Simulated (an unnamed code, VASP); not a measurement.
**Cross-check of In2S3 (alpha-In2S3 ferroelectric layer monolayer) between VASP and the unnamed code**

Wanted: the spread between two codes on one cell, functional and k mesh. Of the first pair: The structure shown is the start of the unnamed-code relaxation below; VASP solves that cell, so the two are compared at the walk's first step.

Calculated with the unnamed code; plane waves, with VASP 6.6.1 beside it; LDA.

## 1. Starting point

The cell holds 5 atoms: 3 S and 2 In. Cell: a = 3.940 Å, b = 3.940 Å, c = 44.225 Å, α = 90.0°, β = 90.0°, γ = 120.0°. Vacuum lies along c.

## 2. The unnamed code: relaxation, LDA

The unnamed code runs on its PAW soft_1 files.

The two programs are compared at the cell with which this relaxation starts, whose forces are those of its first step.

File input.yaml:

```yaml
crystal:
  lattice:
    - [3.94, 0.0, 0.0]
    - [-1.97, 3.4121400909, 0.0]
    - [0.0, 0.0, 44.2250659216]
  atoms:
    - { symbol: S, position: [0.0, 0.0, 0.4250982923] }
    - { symbol: In, position: [0.3333333333, 0.6666666667, 0.4530998919] }
    - { symbol: S, position: [0.3333333333, 0.6666666667, 0.5089505718] }
    - { symbol: In, position: [0.6666666667, 0.3333333333, 0.5466371936] }
    - { symbol: S, position: [0.0, 0.0, 0.5749017077] }
  periodic: [true, true, false]
kpoints:
  mp_grid: { grid: [12, 12, 1] }
hamiltonian:
  xc: lda
  pseudopotentials: { kind: paw, paw: { folder: soft_1 }, xc_functional: pbe }
scf:
  occupations: { method: fermi_dirac, width: 0.05 }
  convergence: { dr2_threshold: 1.0e-09 }
relax:
  f_tol: 0.004
  max_steps: 90
  cell: {}
output:
  write_potential: true
  write_density: true
  volumetric_format: npy
```

Started as:

```sh
dft run input.yaml --threads 4 --pin off --max-ram 6144MiB --backend cpu --events-out ev --progress --plain --runs-dir out
```

Numbers of over 12 decimals in the logs are rounded to 6 here.

Output:

```text
Warning: relax.cell: scf.convergence.dr2_threshold = 1e-9 eV is looser than the 1.8090195166e-10 eV advised for a relaxation that steers and ends on the stress (1e-10 eV for each atom of the cell: 5, times the square of relax.cell.stress_2d_tol = 0.05 N/m over 16.6 Å (the atoms' height at the walk's start and 5 Å past either face), 3.008e-2 GPa, over a crystal's default 0.05). What an SCF threshold leaves in a stress goes as its square root, and in the free energy as the threshold itself, and one threshold admits the most on a small cell: [figures from the program's tests cut] Set scf.convergence.dr2_threshold to 1.8090195166e-10 eV or tighter. [rest of the remark cut]
Engine: dft, aarch64-unknown-linux-gnu
Pseudopotentials: kind: paw
Pseudopotential: S, paw, valence charge 6, recommended cutoff 420 eV (normal), soft_1/S.paw
Pseudopotential: In, paw, valence charge 13, recommended cutoff 420 eV (normal), soft_1/In.paw
Functional definition: SPW92
  exchange = slater_x
  correlation = pw_c
Crystal: 5 atoms, lattice volume = 594.554 Å³
Basis set: ecut = 420 eV, 11739 PW (Γ)
Bands: 27, of which v1, the nominal top of the filled ones, is band 22 counted from 1 (21 counted from 0)
Symmetry: 6 space group operations
Space group: P3m1 (ITA 156), of the structure as read, at distance tolerance 8.4e-5 Å
k-points: 19 of 144 (time reversal used)
Non-local potential: S, projectors of the file, l = 0: 2, l = 1: 2, l = 2: 1
Non-local potential: In, projectors of the file, l = 0: 2, l = 1: 2, l = 2: 2, l = 3: 1
PAW form: soft (Blöchl's): semilocal exchange-correlation on the pseudo side does not see the compensation charge
PAW frozen core: S, regenerated for the run's functional, and the local potential with it (the file was generated under x = pbe(κ = 0.804, μ = 0.219515), c = pbe(β = 0.066725))
PAW frozen core: In, regenerated for the run's functional, and the local potential with it (the file was generated under x = pbe(κ = 0.804, μ = 0.219515), c = pbe(β = 0.066725))
PAW one-centre angular grid: S, 110 points (default); XC on 64 Gauss nodes
PAW one-centre angular grid: In, 590 points (default); XC on 64 Gauss nodes
Initial density: superposition of atomic densities (neutral atoms: chi_scale 0, normalization atom)
Initial wavefunctions: pseudopotential atomic-orbital guess
Functional: x = slater, c = lda
SCF iter   1: F=—  HF=-13526.506814 eV  |F-HF|=—  |Δ(HF+E_count)|=         —  Δρ=1.74e-2  dr2=4.34e0  ethr=3.10e-3  ⟨swp⟩=17.3  Hψ=4525  notcnv=0
preconditioner: auto → Resta (q_TF=auto, 1.768 Å⁻¹)  ε∞=1.7  [insulator: Δε(μ)=1.943 eV  Ē_g=12.352 eV  σ=0.050 eV  W_gap=1.00  n_scr=24 (ndim 8)  ℏωp=10.1 eV  f_vac=0.760  D(μ)=0.00/eV (n_scr^D=0)  ε∞_Penn≈1.7  vacuum switching on, ρ_ref=1.1e-2 e/Å³]
SCF iter   2: F=—  HF=-13525.850298 eV  |F-HF|=—  |Δ(HF+E_count)|=   6.57e-1  Δρ=1.10e-2  dr2=9.62e0  ethr=3.10e-3  ⟨swp⟩=5.1  Hψ=1319  notcnv=0  defer=17
preconditioner: auto → LDOS  [metal: Δε(μ)=0.110 eV  Ē_g=12.429 eV  σ=0.050 eV  W_gap=0.47  n_scr=24 (ndim 8)  ℏωp=10.1 eV  f_vac=0.763  D(μ)=0.99/eV (n_scr^D=6)  β→1.0]
SCF iter   3: F=—  HF=-13525.412546 eV  |F-HF|=—  |Δ(HF+E_count)|=   4.38e-1  Δρ=5.71e-3  dr2=8.87e-1  ethr=3.10e-3  ⟨swp⟩=5.1  Hψ=1140  notcnv=0
SCF iter   4: F=—  HF=-13525.382399 eV  |F-HF|=—  |Δ(HF+E_count)|=   3.01e-2  Δρ=3.71e-3  dr2=4.89e-1  ethr=2.02e-3  ⟨swp⟩=4.4  Hψ=1293  notcnv=0  defer=13
SCF iter   5: F=—  HF=-13525.299877 eV  |F-HF|=—  |Δ(HF+E_count)|=   8.25e-2  Δρ=1.23e-3  dr2=2.96e-2  ethr=1.11e-3  ⟨swp⟩=4.2  Hψ=877  notcnv=0  defer=11
SCF iter   6: F=—  HF=-13525.299310 eV  |F-HF|=—  |Δ(HF+E_count)|=   5.67e-4  Δρ=4.83e-4  dr2=3.59e-3  ethr=6.73e-5  ⟨swp⟩=3.7  Hψ=1271  notcnv=0  defer=11
SCF iter   7: F=—  HF=-13525.298455 eV  |F-HF|=—  |Δ(HF+E_count)|=   8.55e-4  Δρ=1.87e-4  dr2=3.26e-4  ethr=8.16e-6  ⟨swp⟩=3.2  Hψ=1051  notcnv=0  defer=11
SCF iter   8: F=—  HF=-13525.298414 eV  |F-HF|=—  |Δ(HF+E_count)|=   4.11e-5  Δρ=5.93e-5  dr2=5.13e-5  ethr=7.41e-7  ⟨swp⟩=3.4  Hψ=1206  notcnv=0  defer=11
SCF iter   9: F=—  HF=-13525.298412 eV  |F-HF|=—  |Δ(HF+E_count)|=   1.79e-6  Δρ=2.53e-5  dr2=2.05e-6  ethr=1.16e-7  ⟨swp⟩=2.5  Hψ=787  notcnv=0  defer=11
SCF iter  10: F=—  HF=-13525.298395 eV  |F-HF|=—  |Δ(HF+E_count)|=   1.65e-5  Δρ=5.99e-6  dr2=3.47e-7  ethr=4.66e-9  ⟨swp⟩=3.1  Hψ=1091  notcnv=0  defer=11
[...]
SCF iter   6: F=—  HF=-13525.606735 eV  |F-HF|=—  |Δ(HF+E_count)|=   1.08e-9  Δρ=3.71e-7  dr2=1.26e-9  ethr=2.27e-12  ⟨swp⟩=13.3  Hψ=4730  notcnv=0
SCF iter   7: F=-13525.606735 eV  HF=-13525.606735 eV  |F-HF|=2.15e-10  |Δ(HF+E_count)|=  1.51e-10  Δρ=1.11e-7  dr2=9.97e-11  ethr=2.27e-12  ⟨swp⟩=10.1  Hψ=3477  notcnv=0
SCF 7 converged in 7 iterations: F = -13525.606735 eV  dr2 = 9.97e-11
relax step   7: F+E_penalty+E_count = -13525.60673452 eV  Δ(F+E_penalty+E_count) = -2.426e-6 eV  max|allowed force component| = 9.510e-4 eV/Å  Δτ_max = 0.0006 Å  P = +0.002 N/m  Ω = 559.710 Å³  energy of the carried Pulay correction = +1.201e-3 eV  fix = [c, alpha, beta]  reactions: c +0.000 N/m  (7 SCF iters, accepted)
Initial wavefunctions: pseudopotential atomic-orbital guess (no wavefunctions were taken with the density)
iter 1 solved again at ethr=2.01e-6 eV; its pass at ethr=3.10e-3 eV (dr2=8.86e-4 eV) is discarded
SCF iter   1: F=—  HF=-13525.605648 eV  |F-HF|=—  |Δ(HF+E_count)|=         —  Δρ=3.30e-5  dr2=1.24e-6  ethr=2.01e-6  ⟨swp⟩=4.4  Hψ=6819  notcnv=0
eigensolver tolerance schedule: the retry pair's looser diagonalisation over-reported the residual by 714.65 of it (diagonalisation noise at 0.87 of the residual, at the tolerance the schedule requests for it); recorded, not acted on — ethr = c·dr2/N_el stays at c = 1.0e-1
preconditioner: auto → Resta (q_TF=auto, 1.786 Å⁻¹)  ε∞=1.6  [insulator: Δε(μ)=1.142 eV  Ē_g=13.074 eV  σ=0.050 eV  W_gap=1.00  n_scr=24 (ndim 8)  ℏωp=10.4 eV  f_vac=0.772  D(μ)=0.00/eV (n_scr^D=0)  ε∞_Penn≈1.6  vacuum switching on, ρ_ref=1.2e-2 e/Å³]
SCF iter   2: F=—  HF=-13525.605629 eV  |F-HF|=—  |Δ(HF+E_count)|=   1.90e-5  Δρ=1.67e-5  dr2=1.28e-6  ethr=2.81e-9  ⟨swp⟩=4.9  Hψ=1675  notcnv=0
SCF iter   3: F=—  HF=-13525.605630 eV  |F-HF|=—  |Δ(HF+E_count)|=   1.37e-7  Δρ=9.81e-6  dr2=1.98e-6  ethr=2.81e-9  ⟨swp⟩=3.1  Hψ=901  notcnv=0
SCF iter   4: F=—  HF=-13525.605629 eV  |F-HF|=—  |Δ(HF+E_count)|=   1.34e-7  Δρ=4.82e-6  dr2=4.01e-7  ethr=2.81e-9  ⟨swp⟩=2.7  Hψ=636  notcnv=0
SCF iter   5: F=—  HF=-13525.605629 eV  |F-HF|=—  |Δ(HF+E_count)|=   3.14e-8  Δρ=2.12e-6  dr2=7.90e-9  ethr=9.11e-10  ⟨swp⟩=2.2  Hψ=699  notcnv=0
SCF iter   6: F=—  HF=-13525.605629 eV  |F-HF|=—  |Δ(HF+E_count)|=  5.49e-10  Δρ=7.68e-7  dr2=1.54e-9  ethr=1.80e-11  ⟨swp⟩=3.5  Hψ=1209  notcnv=0
SCF iter   7: F=-13525.605629 eV  HF=-13525.605629 eV  |F-HF|=6.55e-11  |Δ(HF+E_count)|=  2.55e-11  Δρ=1.43e-7  dr2=5.31e-11  ethr=2.27e-12  ⟨swp⟩=16.9  Hψ=4790  notcnv=0
SCF 8 converged in 7 iterations: F = -13525.605629 eV  dr2 = 5.31e-11
relax step   8: F+E_penalty+E_count = -13525.60562934 eV  Δ(F+E_penalty+E_count) = +1.105e-3 eV  max|allowed force component| = 9.151e-4 eV/Å  Δτ_max = 0.0000 Å  P = -0.002 N/m  Ω = 559.710 Å³  fix = [c, alpha, beta]  reactions: c -0.000 N/m  stress off target by 2.38e-3 N/m on what of the cell is left free  SCF on the basis re-selected at this cell (its energy is not comparable with the rows above)  (7 SCF iters)
basis re-selected at this cell: Δ(F+E_penalty+E_count) = +1.105e-3 eV, ΔP = -0.004 N/m vs the last step (what re-selecting the basis moved, of the pressure what is left beyond the Pulay correction that the steps carried, after the strain that the cell walked since its last selection, with what the two solves' SCF thresholds leave and, on support functions, any second-order correction that the steps lacked; it is no m [...]
WARN: The output density's exchange-correlation potential varies sharply where the density is thin. Do not read a vacuum level from v_tot or v_xc, or from such a field of the output density. On a cell that repeats whose density bears no net charge and no dipole along the vacuum's axis use v_es (v_loc + v_h of the components); under efield.dipole_correction with no amplitude use v_es + v_field, which holds any externa [...]
SCF converged after 7 iterations
Free energy (F): -13525.605629 eV
Harris-Foulkes:  -13525.605629 eV  (|F-HF|=6.55e-11)
Internal energy: -13525.605629 eV  (E = F + TS)
E sigma→0 (E₀):  -13525.605629 eV
Entropy (-TS):   -0.000001 eV (-0.000 meV/atom)
Fermi energy:    -5.766503 eV
--- Per-component energies (eV) ---
  E_band       = -678.635615
  E_kinetic    = 758.452160
  E_local      = -119134.289575  (includes V_loc(G=0)·N_el)
  E_nonlocal   = 769.275248
  E_hartree    = 58974.258561
  E_xc         = -546.616319
  E_vxc        = -427.612285  (∫ρ·V_xc dr)
  E_paw        = -9872.926676  (= ΣΔE_a)
  E_vpaw       = -592.978863  (= ΣTr[D̂ρ^β])
  E_aug_tail   = 0.000170  (compensation charges beyond the density's cutoff)
  E_ewald      = 55525.212140
  E_core_change = 1.028662  (= ΣΔE_core)
  E_smearing   = -0.000001  (= −TS)
  E_closure    = 0.000000  (closes the sum)
  Σ components = -13525.605629   (vs F -13525.605629, Δ=0.00e0)
--- Forces (eV/Å), atoms counted from 1 ---
  atom   1  S      0.00000000    -0.00000000    -0.00023656
  atom   2  In    -0.00000000     0.00000000     0.00091762
  atom   3  S      0.00000000    -0.00000000    -0.00059443
  atom   4  In     0.00000000     0.00000000    -0.00019695
  atom   5  S     -0.00000000     0.00000000     0.00012301
  max |Σ_I F_I| component: 1.27e-5 eV/Å
--- 2D stress c σ (N/m, compression-positive) ---
       -0.002379       0.000000      -0.000000
        0.000000      -0.002379      -0.000000
       -0.000000      -0.000000      -0.000000
  P = ½ c Tr σ = -0.0024 N/m
--- Band table (eV; the first three rows and the last of 19) ---
  k-point 0: bands = [... 18 lower, -6.8899, -6.8899, -6.4476, -6.4476, -5.2656, -3.6369, -2.3396, -1.2740, ... 1 higher]
  k-point 1: bands = [... 18 lower, -7.1120, -7.0392, -6.7065, -6.4172, -4.9301, -3.3257, -2.0282, -1.5957, ... 1 higher]
  k-point 2: bands = [... 18 lower, -7.4497, -7.3574, -7.0006, -6.4076, -4.3749, -2.9867, -2.2243, -1.3833, ... 1 higher]
  k-point 18: bands = [... 18 lower, -8.7882, -8.6435, -7.9097, -6.6799, -3.6674, -3.3390, -1.9788, -1.2002, ... 1 higher]
  the weakly bound empty levels are not read free of the cell's end (no_gap_told)
--- Relaxed structure (7 steps of the walk, 7 accepted, 1 SCFs on fresh bases) ---
  F+E_penalty+E_count = -13525.60562934 eV   max|allowed force component| = 9.151e-4 eV/Å   (the final SCF, on the basis selected at the relaxed cell)
  cell:  # Å, volume = 559.7099 Å³
    - [3.822803, 0, 0]
    - [-1.911402, 3.310645, 0]
    - [0, 0, 44.2250659216]
  atoms:
    - { symbol: S, position: [-9.851517631213108e-18, -3.330669073907782e-17, 0.429072] }
    - { symbol: In, position: [0.333333, 0.666667, 0.454976] }
    - { symbol: S, position: [0.333333, 0.666667, 0.508547] }
    - { symbol: In, position: [0.666667, 0.333333, 0.544440] }
    - { symbol: S, position: [-1.8852483961033306e-17, -3.330669073907782e-17, 0.571652] }
```

Wall time 66 s (4 threads of Arm Neoverse V1, shared host); peak memory 0.83 GiB.

## 3. VASP: single point, LDA, start cell, pair 1

The same cell, functional (in two slightly different forms), mesh and smearing now go to VASP, with its own data sets.

Lines of VASP's logs that name or quote its potential files are left out.

File INCAR:

```
SYSTEM = In2S3
PREC = Accurate
ENCUT = 400
EDIFF = 1E-06
NELM = 120
ISMEAR = -1
SIGMA = 0.05
LREAL = .FALSE.
ALGO = Normal
GGA = CA
NBANDS = 28
LORBIT = 11
LWAVE = .FALSE.
LCHARG = .FALSE.
ISIF = 2
LDIPOL = .TRUE.
IDIPOL = 3
DIPOL = 0.5 0.5 0.502
LVHAR = .TRUE.
LASPH = .TRUE.
GGA_COMPAT = .FALSE.
EFERMI = MIDGAP
NELMDL = -8
KPAR = 2
```

File POSCAR:

```
In2S3
1.0
    3.9400000000      0.0000000000      0.0000000000
   -1.9700000000      3.4121400000      0.0000000000
    0.0000000000      0.0000000000     44.2250660000
S In
3 2
Direct
    0.0000000000      0.0000000000      0.4250982915
    0.3333333333      0.6666666667      0.5089505802
    0.0000000000      0.0000000000      0.5749017085
    0.3333333333      0.6666666667      0.4530999004
    0.6666666667      0.3333333333      0.5466371944
```

File KPOINTS:

```
Automatic mesh
0
Gamma
12 12 1
0 0 0
```

Potentials, in the order of the species: S and In_d (LDA family, release 64).

Started as:

```sh
mpirun -np 2 vasp_std
```

Output:

```text
[banner, memory and clock lines left out]
running    2 mpi-ranks, on    1 nodes
 distrk:  each k-point on    1 cores,    2 groups
 distr:  one band on    1 cores,    1 groups

 POSCAR found type information on POSCAR S In
 POSCAR found :  2 types and       5 ions
 LDA part: xc-table for (Slater(with rela. corr.)+CA(PZ))
 , standard interpolation
 POSCAR, INCAR and KPOINTS ok, starting setup
 FFT: planning ... GRIDC
 FFT: planning ... GRID_SOFT
 FFT: planning ... GRID
 WAVECAR not read
 entering main loop
       N       E                     dE             d eps       ncg     rms          rms(c)
DAV:   1     0.326091234617E+03    0.32609E+03   -0.14936E+04  1320   0.964E+02
DAV:   2     0.223109685380E+02   -0.30378E+03   -0.29886E+03  1364   0.269E+02
DAV:   3    -0.224305635359E+02   -0.44742E+02   -0.44266E+02  1388   0.122E+02
DAV:   4    -0.239631022788E+02   -0.15325E+01   -0.15283E+01  1328   0.281E+01
DAV:   5    -0.240203883672E+02   -0.57286E-01   -0.57272E-01  1608   0.518E+00
DAV:   6    -0.240217609522E+02   -0.13726E-02   -0.13725E-02  1648   0.715E-01
DAV:   7    -0.240217849124E+02   -0.23960E-04   -0.23959E-04  1656   0.984E-02
DAV:   8    -0.240217858450E+02   -0.93264E-06   -0.93292E-06  1612   0.181E-02    0.961E+00
DAV:   9    -0.228372596055E+02    0.11845E+01   -0.26115E+00  1592   0.320E+01    0.692E+00
DAV:  10    -0.228062304033E+02    0.31029E-01   -0.11709E+00  1528   0.770E+00    0.182E+00
DAV:  11    -0.227862617476E+02    0.19969E-01   -0.13622E-01  1568   0.392E+00    0.120E+00
DAV:  12    -0.227844184335E+02    0.18433E-02   -0.21946E-02  1440   0.848E-01    0.361E-01
DAV:  13    -0.227846133161E+02   -0.19488E-03   -0.29196E-03  1396   0.405E-01    0.206E-01
DAV:  14    -0.227846990279E+02   -0.85712E-04   -0.52374E-04  1664   0.166E-01    0.120E-01
[...]
DAV:  19    -0.227849297148E+02   -0.11889E-04   -0.40624E-07   792   0.408E-03    0.287E-03
DAV:  20    -0.227849862087E+02   -0.56494E-04   -0.43937E-06   960   0.651E-03    0.363E-03
DAV:  21    -0.227849971393E+02   -0.10931E-04   -0.32576E-07   868   0.244E-03    0.357E-03
DAV:  22    -0.227850110227E+02   -0.13883E-04   -0.48007E-07   844   0.224E-03    0.175E-03
DAV:  23    -0.227850165648E+02   -0.55421E-05   -0.11103E-07   836   0.226E-03    0.679E-04
DAV:  24    -0.227850198258E+02   -0.32609E-05   -0.39213E-08   724   0.116E-03    0.481E-04
DAV:  25    -0.227850234153E+02   -0.35895E-05   -0.83674E-08   816   0.989E-04    0.360E-04
DAV:  26    -0.227850242835E+02   -0.86819E-06   -0.13876E-08   724   0.721E-04
   1 F= -.22785024E+02 E0= -.22785022E+02  d E =-.390219E-05
```

(Part 1 of 2 ends here.)

[Lines on the potential files, build, host, timing and source positions are cut from VASP's logs without a mark.]

[Logs are printed without paths, hosts, clocks, repeated set-up lines and the standing remarks that a program may print on its own settings, such as how far it seeks lower states.]

[Hosts, paths, dates, database ids (printed as entryN), source tags and the programs' standing remarks are cut or masked in the printed files.]

[VASP runs that did not converge can be left out without a line of their own.]
